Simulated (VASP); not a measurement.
# CuReO2 (R-3m) in VASP: notebook

One crystal, CuReO2, is run at these levels: r2SCAN; tasks: single point.

Everything below comes from runs of VASP 6.6.1. Logs are shortened: lines on timing, memory, paths and dates and some standing lists are left out, and cuts for length are marked.

### 1 Starting point

Symmetry: R-3m, No. 166, trigonal system. Conventional cell: a = 2.935 Å, b = 2.935 Å, c = 15.985 Å, α = 90.00°, β = 90.00°, γ = 120.00°. Around Cu (site symmetry -3m) lie 6 O at 2.33 Å. Re (site symmetry -3m) has 6 O at 2.00 Å as nearest neighbours. O (site symmetry 3m) is surrounded by 3 Re at 2.00 Å.

The cell comes from a database or a generator and needn't be the stable form of this composition.

### 2 Single point, r2SCAN, collinear spin, ferrimagnetic start

File INCAR:

```
SYSTEM = CuReO2
PREC     = Accurate       ! precision mode
ENCUT    = 520            ! plane-wave cutoff, eV
EDIFF    = 1E-6           ! SCF threshold, eV
ISMEAR   = 0              ! smearing method
SIGMA    = 0.05           ! smearing width, eV
LREAL    = .False.        ! projectors in reciprocal space
LASPH    = .True.         ! aspherical terms in the spheres
NELM     = 100            ! most SCF steps
ALGO     = Normal         ! electronic algorithm
ISIF     = 2              ! what is computed and relaxed
LWAVE    = .False.        ! write WAVECAR
LCHARG   = .True.         ! write CHGCAR
ISPIN    = 2              ! spin polarisation
MAGMOM   = 0.6 -0.5 0 0   ! initial moments
LORBIT   = 11             ! projections on sites
LMAXMIX  = 4              ! l up to which the mixer works
METAGGA  = R2SCAN         ! meta-GGA
LMIXTAU  = .True.       
LELF     = .True.         ! ELF
LVHAR    = .True.
```

File KPOINTS:

```
Automatic mesh
0
Gamma
  7 7 7
  0 0 0
```

File POSCAR:

```
CuReO2
1.0
    1.4677325500      0.8473957800      5.3284292500
   -1.4677325500      0.8473957800      5.3284292500
    0.0000000000     -1.6947915700      5.3284292500
Cu Re O
1 1 2
Direct
    0.5000000000      0.5000000000      0.5000000000
    0.0000000000      0.0000000000      0.0000000000
    0.2667000000      0.2667000000      0.2667000000
    0.7333000000      0.7333000000      0.7333000000
```

Potentials or basis: VASP PAW PBE potentials, release 64 (Cu, Re, O).

Run with:

```
$ cat potpaw_PBE.64/Cu/POTCAR potpaw_PBE.64/Re/POTCAR potpaw_PBE.64/O/POTCAR > POTCAR
$ mpirun -np 1 vasp_std > vasp.out
```

OUTCAR:

```text
SYSTEM = CuReO2
   PREC = Accurate
   ENCUT = 520
   EDIFF = 1E-6
   ISMEAR = 0
   LREAL = .False.
   LASPH = .True.
   NELM = 100
   ISIF = 2
   ISPIN = 2
   LORBIT = 11
   METAGGA = R2SCAN

 ion  position               nearest neighbor table
   1  0.500  0.500  0.500-   3 2.33   3 2.33   4 2.33   4 2.33   3 2.33   4 2.33
   2  0.000  0.000  0.000-   4 2.00   4 2.00   3 2.00   3 2.00   4 2.00   3 2.00
   3  0.267  0.267  0.267-   2 2.00   2 2.00   2 2.00   1 2.33   1 2.33   1 2.33
   4  0.733  0.733  0.733-   2 2.00   2 2.00   2 2.00   1 2.33   1 2.33   1 2.33

  LATTYP: Found a trigonal (rhomboedric) cell.
 ALAT       =     5.5914646309
 COS(alpha) =     0.8621925543

  Lattice vectors:

 A1 = (   1.4677325500,   0.8473957800,   5.3284292500)
 A2 = (  -1.4677325500,   0.8473957800,   5.3284292500)
 A3 = (   0.0000000000,  -1.6947915700,   5.3284292500)

Analysis of symmetry for initial positions (statically):
=====================================================================
 Subroutine PRICEL returns:
 Original cell was already a primitive cell.

 Routine SETGRP: Setting up the symmetry group for a
 trigonal (rhombohedral) supercell.

 Subroutine GETGRP returns: Found 12 space group operations
 (whereof 12 operations were pure point group operations)
 out of a pool of 12 trial point group operations.

The static configuration has the point symmetry D_3d.

Analysis of symmetry for dynamics (positions and initial velocities):
=====================================================================
 Subroutine PRICEL returns:
 Original cell was already a primitive cell.

 Routine SETGRP: Setting up the symmetry group for a
 trigonal (rhombohedral) supercell.

 Subroutine GETGRP returns: Found 12 space group operations
 (whereof 12 operations were pure point group operations)
 out of a pool of 12 trial point group operations.

The dynamic configuration has the point symmetry D_3d.

Analysis of structural, dynamic, and magnetic symmetry:
=====================================================================
 Subroutine PRICEL returns:
 Original cell was already a primitive cell.

 Routine SETGRP: Setting up the symmetry group for a
 trigonal (rhombohedral) supercell.

 Subroutine GETGRP returns: Found 12 space group operations
 (whereof 12 operations were pure point group operations)
 out of a pool of 12 trial point group operations.

The overall configuration has the point symmetry D_3d.

 Subroutine INISYM returns: Found 12 space group operations
 (whereof 12 operations are pure point group operations),
 and found     1 'primitive' translations

----------------------------------------------------------------------------------------

                                     Primitive cell

  volume of cell :      39.7634

  direct lattice vectors                    reciprocal lattice vectors
     1.467732550  0.847395780  5.328429250     0.340661519  0.196681020  0.062557523
    -1.467732550  0.847395780  5.328429250    -0.340661519  0.196681020  0.062557523
     0.000000000 -1.694791570  5.328429250     0.000000000 -0.393362039  0.062557522

  length of vectors
     5.591464631  5.591464631  5.591464633     0.398305332  0.398305332  0.398305332

  position of ions in fractional coordinates (direct lattice)
     0.500000000  0.500000000  0.500000000
     0.000000000  0.000000000  0.000000000
     0.266700000  0.266700000  0.266700000
     0.733300000  0.733300000  0.733300000

  ion indices of the primitive-cell ions
   primitive index   ion index
                 1           1
                 2           2
                 3           3
                 4           4

----------------------------------------------------------------------------------------

 KPOINTS: Automatic mesh

Automatic generation of k-mesh.
 Grid dimensions read from file:
 generate k-points for:    7    7    7

 Generating k-lattice:

  Cartesian coordinates                     Fractional coordinates (reciprocal lattice)
     0.048665931  0.028097289  0.008936789     0.142857143 -0.000000000  0.000000000
    -0.048665931  0.028097289  0.008936789    -0.000000000  0.142857143  0.000000000
     0.000000000 -0.056194577  0.008936789     0.000000000  0.000000000  0.142857143

  Length of vectors
     0.056900762  0.056900762  0.056900762

  Shift w.r.t. Gamma in fractional coordinates (k-lattice)
     0.000000000  0.000000000  0.000000000

 Subroutine IBZKPT returns following result:
 ===========================================

 Found     44 irreducible k-points:

 Following reciprocal coordinates:
            Coordinates               Weight
  0.000000  0.000000  0.000000      1.000000
  0.142857  0.000000  0.000000      6.000000
  0.285714 -0.000000  0.000000      6.000000
  0.428571 -0.000000 -0.000000      6.000000
  0.142857  0.142857  0.000000      6.000000
  0.285714  0.142857 -0.000000     12.000000
[... 16 lines left out ...]
  0.285714  0.285714  0.142857      6.000000
  0.428571  0.285714  0.142857     12.000000
 [... further k-points ...]
   k-points           NKPTS =     44   k-points in BZ     NKDIM =     44   number of bands    NBANDS=     19
   number of dos      NEDOS =    301   number of ions     NIONS =      4
   total plane-waves  NPLWV =  74088
   dimension x,y,z NGX =    42 NGY =   42 NGZ =   42
   dimension x,y,z NGXF=    84 NGYF=   84 NGZF=   84
   ions per type =               1   1   2
   NGX,Y,Z   is equivalent  to a cutoff of  12.49, 12.49, 12.49 a.u.
   NGXF,Y,Z  is equivalent  to a cutoff of  24.97, 24.97, 24.97 a.u.
 SYSTEM =  CuReO2
   PREC   = accura    normal or accurate (medium, high low for compatibility)
   ISTART =      0    job   : 0-new  1-cont  2-samecut
   ICHARG =      2    charge: 1-file 2-atom 10-const
   ISPIN  =      2    spin polarized calculation?
   LNONCOLLINEAR =      F non collinear calculations
   LSORBIT =      F    spin-orbit coupling
   LASPH  =      T    aspherical Exc in radial PAW
   ENCUT  =  520.0 eV  38.22 Ry    6.18 a.u.  10.40 10.40 10.40*2*pi/ulx,y,z
   NELM   =    100;   NELMIN=  2; NELMDL= -5     # of ELM steps
   EDIFF  = 0.1E-05   stopping-criterion for ELM
   LREAL  =      F    real-space projection
   EDIFFG = 0.1E-04   stopping-criterion for IOM
   NSW    =      0    number of steps for IOM
   IBRION =     -1    ionic relax: 0-MD 1-quasi-New 2-CG
   NFREE  =      0    steps in history (QN), initial steepest desc. (CG)
   ISIF   =      2    stress and relaxation
   ISYM   =      2    0-nonsym 1-usesym 2-fastsym
   POTIM  = 0.5000    time-step for ionic-motion
   TEBEG  =    0.0;   TEEND  =   0.0 temperature during run
   PSTRESS=    0.0 pullay stress
   NELECT =      30.0000    total number of electrons
   NUPDOWN=      -1.0000    fix difference up-down
   EMIN   =  10.00;   EMAX   =-10.00  energy-range for DOS
   EFERMI =   0.00;   METHOD = LEGACY
   ISMEAR =     0;   SIGMA  =   0.05  broadening in eV -4-tet -1-fermi 0-gaus
   EFERMI_NEDOS =   21; number of points for ismear=-14 and -15
   IALGO  =     38    algorithm
   IMIX   =      4    mixing-type and parameters
     AMIX     =   0.40;   BMIX     =  1.00
     AMIX_MAG =   1.60;   BMIX_MAG =  1.00
  volume/ion in A,a.u.               =       9.94        67.08
  Fermi-wavevector in a.u.,A,eV,Ry     =   1.490347  2.816347 30.220359  2.221134
  Thomas-Fermi vector in A             =   2.603140
   LORBIT       =     11    0 simple, 1 ext, 2 COOP (PROOUT), +10 PAW based schemes
   METAGGA = R2SCAN    functional components
   LHFCALC =     F    Hartree Fock is set to
   AEXX    =    0.0000 exact exchange contribution
   IVDW    =     0    specifies the selected vdW correction
   LEPSILON=     F    determine dielectric tensor
   LRPA    =     F    only Hartree local field effects (RPA)
 spin polarized calculation
 Gauss-broadening in eV      SIGMA  =   0.05
  energy-cutoff  :      520.00
  volume of cell :       39.76
 maximum number of plane-waves:      1094
 NGX is ok and might be reduce to    42
   NGX = 21   NGY = 21   NGZ = 21

 number of electron      30.0000000 magnetization       0.1000000

 number of electron      29.9999994 magnetization      -0.2019462

 Free energy of the ion-electron system (eV)
  ---------------------------------------------------
  ext. energy  EPLUGINS =         0.00000000
  ---------------------------------------------------
  free energy    TOTEN  =       -75.69979754 eV

  energy without entropy =      -75.69705205  energy(sigma->0) =      -75.69842480

 E-fermi :   8.6055     XC(G=0): -13.5728

 val. band max:        8.5881830429   @ k =   0.4286   0.2857   0.1429
 cond. band min:       8.6278245148   @ k =   0.2857   0.1429  -0.0000
 fundamental gap:      0.0396414719
 Fermi energy:         8.6054578557

 spin component 1

 k-point     1 :       0.0000    0.0000    0.0000
  band No.  band energies     occupation
      1     -15.6711      1.00000
      2     -13.7823      1.00000
      3      -2.5032      1.00000
      4      -0.8280      1.00000
      5      -0.8280      1.00000
      6       2.2070      1.00000
[... 505 lines left out ...]
      6       0.6604      1.00000
[... 11 lines left out ...]
     18      12.0034      0.00000
     19      13.1257      0.00000

 [... further k-points ...]

 spin component 2

 k-point     1 :       0.0000    0.0000    0.0000
  band No.  band energies     occupation
      1     -15.6915      1.00000
      2     -13.8019      1.00000
      3      -2.6078      1.00000
      4      -0.8565      1.00000
      5      -0.8565      1.00000
      6       2.1425      1.00000
[... 505 lines left out ...]
      6       0.6147      1.00000
[... 11 lines left out ...]
     18      11.9469      0.00000
     19      13.0621      0.00000

 [... further k-points ...]

------------------------ aborting loop because EDIFF is reached ----------------------------------------

  FORCE on cell =-STRESS in cart. coord.  units (eV):
  Direction    XX          YY          ZZ          XY          YZ          ZX
  --------------------------------------------------------------------------------------
  -------------------------------------------------------------------------------------
  Total        5.9161890      5.9161890     14.0141414      0.0000000     -0.0000000      0.0000000
  in kB      238.3795214    238.3795217    564.6682874      0.0000000     -0.0000004      0.0000000
  external PRESSURE =     347.1424435 kB  Pullay stress =       0.0000000 kB

 VOLUME and BASIS-vectors are now :
 -----------------------------------------------------------------------------
  energy-cutoff  :      520.00
  volume of cell :       39.76
      direct lattice vectors                 reciprocal lattice vectors
     1.467732550  0.847395780  5.328429250     0.340661519  0.196681020  0.062557523
    -1.467732550  0.847395780  5.328429250    -0.340661519  0.196681020  0.062557523
     0.000000000 -1.694791570  5.328429250     0.000000000 -0.393362039  0.062557522

 POSITION                                       TOTAL-FORCE (eV/Angst)
 -----------------------------------------------------------------------------------
      0.00000     -0.00000      7.99264         0.000000      0.000000     -0.000000
      0.00000      0.00000      0.00000        -0.000000      0.000000     -0.000000
      0.00000     -0.00000      4.26328        -0.000000      0.000000     -4.412442
      0.00000     -0.00000     11.72201        -0.000000     -0.000000      4.412442
 -----------------------------------------------------------------------------------
    total drift:                                0.000000      0.000000      0.000000

  FREE ENERGIE OF THE ION-ELECTRON SYSTEM (eV)
  ---------------------------------------------------
  free  energy   TOTEN  =       -75.6997975417 eV

  energy  without entropy=      -75.6970520528  energy(sigma->0) =      -75.69842480

 total charge

# of ion       s       p       d       tot
------------------------------------------
    1        0.239   0.162   9.459   9.861
    2        0.515   0.707   5.041   6.263
    3        1.574   3.530   0.000   5.104
    4        1.574   3.530   0.000   5.104
--------------------------------------------------
tot          3.903   7.929  14.500  26.332

 magnetization (x)

# of ion       s       p       d       tot
------------------------------------------
    1       -0.008  -0.002  -0.005  -0.015
    2       -0.004   0.000  -0.155  -0.160
    3       -0.002  -0.010   0.000  -0.012
    4       -0.002  -0.010   0.000  -0.012
--------------------------------------------------
tot         -0.016  -0.021  -0.161  -0.197
```

Run time: 11 min. Hardware: 1 thread of Intel Xeon Platinum 8488C (Sapphire Rapids), shared host; peak memory 0.38 GiB.

Results:

```yaml
Free_energy: -75.6998 eV
Pressure: 34.7 GPa
Largest_force: 4.412 eV/Å
Band_gap_on_the_k_mesh: none (metal or under the smearing width)
Net_moment: -0.20 μB per cell
Site_moments: Cu -0.01; Re -0.16; O -0.01 μB
Valence_electrons_inside_the_program's_atomic_spheres: Cu 9.86; Re 6.26; O 5.10
```

Forces on the atoms (eV/Å):
```
Cu   0.000  0.000  0.000
Re   0.000  0.000  0.000
O    0.000  0.000 -4.412
O    0.000  0.000  4.412
```

Stress tensor (GPa, compression positive):
```
23.84  0.00  0.00
 0.00 23.84  0.00
 0.00  0.00 56.47
```

Caveat: the pressure on the cell as given is tens of GPa; the PAW data sets were made with another functional, which shifts forces and pressure a little; semilocal functionals often make such compounds metallic where correlation or magnetic order opens a gap, which also shifts bond lengths. The run has no spin-orbit coupling, so splittings on Re are missing.

### 3 Single point, r2SCAN

File INCAR:

```
SYSTEM = CuReO2
PREC = Accurate
ENCUT = 520
EDIFF = 1E-6
ISMEAR = 0
SIGMA = 0.05
LREAL = .FALSE.
LASPH = .TRUE.
NELM = 100
ALGO = Normal
ISIF = 2
LWAVE = .FALSE.
LCHARG = .FALSE.
METAGGA = R2SCAN
LMIXTAU = .TRUE.
```

File KPOINTS:

```
regular mesh
0
G
  7 7 7
  0 0 0
```

POSCAR is that of step 2.

Potentials or basis: VASP PAW PBE potentials, release 64 (Cu, Re, O).

Run with:

```
$ cat potpaw_PBE.64/Cu/POTCAR potpaw_PBE.64/Re/POTCAR potpaw_PBE.64/O/POTCAR > POTCAR
$ mpirun -np 1 vasp_std > vasp.out
```

Wall time 6 min (1 thread of Intel Xeon Platinum 8488C (Sapphire Rapids), shared host); peak memory 0.3 GiB.

It converged, with:

| Item | Value |
| --- | --- |
| Free energy | -75.6975 eV |
| Pressure | 34.7 GPa |
| Largest force | 4.548 eV/Å |
| Band gap on the k mesh | none (metal or under the smearing width) |

Forces in eV/Å, atoms in the order of the input:
```
Cu   0.000  0.000  0.000
Re   0.000  0.000  0.000
O    0.000  0.000 -4.548
O    0.000  0.000  4.548
```

Stress tensor (GPa, compression positive):
```
23.29  0.00  0.00
 0.00 23.29  0.00
 0.00  0.00 57.51
```

Levels at points of the mesh, in eV from the Fermi level:
| k point | band 13 | band 14 | band 15 | band 16 | band 17 | band 18 |
| --- | --- | --- | --- | --- | --- | --- |
| (0.00, 0.00, 0.00) | -2.15 | -1.56 | -1.56 | -1.07 | 0.02 | 4.16 |

Caveat: the pressure on the cell as given is tens of GPa; the PAW data sets were made with another functional, which shifts forces and pressure a little; the run has no spin polarisation; semilocal functionals often make such compounds metallic where correlation or magnetic order opens a gap, which also shifts bond lengths.
